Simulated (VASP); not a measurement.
OSZICAR of a VASP run on TaC (rock salt):

### OSZICAR
```
       N       E                     dE             d eps       ncg     rms          rms(c)
DAV:   1     0.140121361777E+03    0.14012E+03   -0.10237E+04  2344   0.182E+03
DAV:   2    -0.779351364413E+00   -0.14090E+03   -0.13305E+03  2768   0.488E+02
DAV:   3    -0.110878825938E+02   -0.10309E+02   -0.97271E+01  3999   0.115E+02
DAV:   4    -0.114142843520E+02   -0.32640E+00   -0.31358E+00  3546   0.185E+01
DAV:   5    -0.114276058001E+02   -0.13321E-01   -0.13072E-01  3892   0.301E+00    0.237E+01
DAV:   6    -0.250362881262E+02   -0.13609E+02   -0.34318E+01  2456   0.684E+01    0.143E+01
DAV:   7    -0.248055680522E+02    0.23072E+00   -0.16540E+00  2644   0.137E+01    0.658E+00
DAV:   8    -0.251642696981E+02   -0.35870E+00   -0.29233E-01  2456   0.630E+00    0.162E+00
DAV:   9    -0.252395833991E+02   -0.75314E-01   -0.20899E-01  2463   0.436E+00    0.454E-01
DAV:  10    -0.252648374639E+02   -0.25254E-01   -0.18605E-02  2375   0.203E+00    0.317E-01
DAV:  11    -0.252762803499E+02   -0.11443E-01   -0.68714E-03  2518   0.781E-01    0.191E-01
DAV:  12    -0.252769433043E+02   -0.66295E-03   -0.91666E-04  2480   0.405E-01    0.615E-02
DAV:  13    -0.252769228937E+02    0.20411E-04   -0.15962E-04  2565   0.150E-01    0.128E-02
DAV:  14    -0.252770511735E+02   -0.12828E-03   -0.38680E-05  2443   0.780E-02    0.734E-03
DAV:  15    -0.252770592272E+02   -0.80537E-05   -0.60688E-06  2425   0.287E-02    0.164E-03
DAV:  16    -0.252770609746E+02   -0.17474E-05   -0.66292E-07  2710   0.104E-02    0.600E-04
DAV:  17    -0.252770604742E+02    0.50034E-06   -0.55635E-08  1249   0.381E-03    0.289E-04
DAV:  18    -0.252770606388E+02   -0.16455E-06   -0.12619E-08  1207   0.135E-03    0.196E-04
DAV:  19    -0.252770606162E+02    0.22540E-07   -0.18094E-09  1204   0.425E-04
   1 F= -.25277061E+02 E0= -.25276963E+02  d E =-.293715E-03
```

**Question.** Which electronic solver shows in the log?

**Answer.** It is blocked Davidson (ALGO = Normal, or the opening steps of other solvers). The INCAR had ALGO = Normal.

**Question.** Can the final energy be trusted as converged?

**Answer.** Self-consistency was reached. It stopped with EDIFF = 1E-7, NELM = 100 (TPSS meta-GGA, plane waves, VASP's PBE PAW potentials (set 64)).

The compound is TaC in the rock salt structure. This cell is one point of a volume scan, at 0.97 of the reference volume. The electron count is odd and the run is not spin-polarised, which forces a metal.
